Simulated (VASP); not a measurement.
A cell of CdS (zinc blende) near equilibrium:

```
CELL_PARAMETERS angstrom
      0.00000     2.96052     2.96052
      2.96052     0.00000     2.96052
      2.96052     2.96052     0.00000
ATOMIC_POSITIONS crystal
  Cd 0.00000 0.00000 0.00000
  S  0.25000 0.25000 0.25000
```

All values below come from PBE GGA, VASP's PBE PAW potentials (set 64) (plane waves; VASP 6.6.1).

```tsv
run	ΔE (meV/atom)	σxx	σyy	σzz	largest shear component, with its sign (GPa)	gap (eV)
as it is	0.0	0.42	0.42	0.42	0.00	1.05
after one change	0.5	0.66	0.76	0.66	0.00	1.05
```
Stress is in GPa, positive when the cell is compressed; gaps are those on the k-mesh, and 0.00 means metallic.

Which change was made?
A) biaxial strain of +3.0 % in the xz plane
B) isotropic strain of +4.0 %
C) isotropic strain of -3.0 %
D) uniaxial strain of -0.5 % along y

D, uniaxial strain of -0.5 % along y

The compound is CdS in the zinc blende structure, a metastable form; wurtzite is the usual one.
